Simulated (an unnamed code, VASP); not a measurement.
# KW4 in VASP and in the unnamed code

The input INCAR:

```
SYSTEM = KW4
PREC = Accurate
ENCUT = 600
EDIFF = 1E-7
ISMEAR = 0
SIGMA = 0.1
LREAL = .False.
LASPH = .True.
NELM = 80
ALGO = Fast
ISIF = 3
LWAVE = .False.
LCHARG = .False.
GGA = PE
IBRION = 2
NSW = 90
EDIFFG = -0.04
```

The input KPOINTS:

```
Automatic mesh
0
Gamma
  4 4 4
  0 0 0
```

POSCAR

```
KW4
1.0
    4.7257909900      0.0000000000      0.0000000000
    0.0000000000      4.7257909900      0.0000000000
    0.0000000000      0.0000000000      4.7257909900
K W
1 4
Direct
    0.5000000000      0.5000000000      0.5000000000
    0.0000000000      0.5000000000      0.5000000000
    0.5000000000      0.0000000000      0.5000000000
    0.5000000000      0.5000000000      0.0000000000
    0.0000000000      0.0000000000      0.0000000000
```

Input for the unnamed code:

```yaml
crystal:
  lattice:
    - [4.72579099, 0.0, 0.0]
    - [0.0, 4.72579099, 0.0]
    - [0.0, 0.0, 4.72579099]
  atoms:
    - { symbol: K, position: [0.5, 0.5, 0.5] }
    - { symbol: W, position: [0.0, 0.5, 0.5] }
    - { symbol: W, position: [0.5, 0.0, 0.5] }
    - { symbol: W, position: [0.5, 0.5, 0.0] }
    - { symbol: W, position: [0.0, 0.0, 0.0] }
basis:
  ecutwfc: 420
kpoints:
  mp_grid: { grid: [4, 4, 4] }
hamiltonian:
  xc: pbe
scf:
  occupations: { method: gaussian, width: 0.1 }
  lower_state_search: "off"
output:
  forces: true
  stress: true
  eigenvalues: true
relax:
  adjacent_minimum: "off"
  f_tol: 0.04
  max_steps: 70
  cell: { stress_tol: 0.4 }
```

Alike in both runs: task relaxation of cell and atoms; functional PBE; k mesh 4 × 4 × 4; occupations gaussian, width 0.1 eV; no spin polarisation.

|  | VASP | unnamed code |
| --- | --- | --- |
| version | VASP 6.6.1 | unnamed code |
| potentials or method | VASP PAW PBE potentials, release 64 (K_sv, W_sv) | scalar-relativistic, plane waves, PAW |
| plane-wave cutoff (eV) | 600 | 420 |
| valence electrons in the cell | 65 | 65 |

```csv
,VASP,unnamed code,unnamed code less VASP
"gap on the k mesh at the Fermi level, each at its own relaxed structure (eV)",none,none,-
relaxed volume (Å³/atom),17.67,17.37,-0.307
relaxed cell length with the largest relative difference (Å),4.454,4.428,-0.0259
energy change over the relaxation (meV/atom),-244,-292,-48.3
```

A gap of «none» marks a metal or a gap that the smearing closes.

Caveats: the volume moved by over 15 %. Spin-orbit coupling is left out, which matters for the levels of W.

Time and hardware:

|  | VASP | unnamed code |
| --- | --- | --- |
| wall time | not given | 14 s |
| run on | 1 core | 1 thread |
| processor | Intel Xeon 6975P-C (Granite Rapids) | Arm Neoverse V2 |
| launch command | `mpirun -np 1 vasp_std > vasp.out` | `dft run input.yaml --threads 1 --pin off --max-ram 2048MiB --backend cpu --events-out ev --progress --plain --runs-dir out` |

Each run was timed once on a shared host, so it is rough. The unnamed code's time covers its whole relaxation, of 6 steps. The unnamed code was a development build.
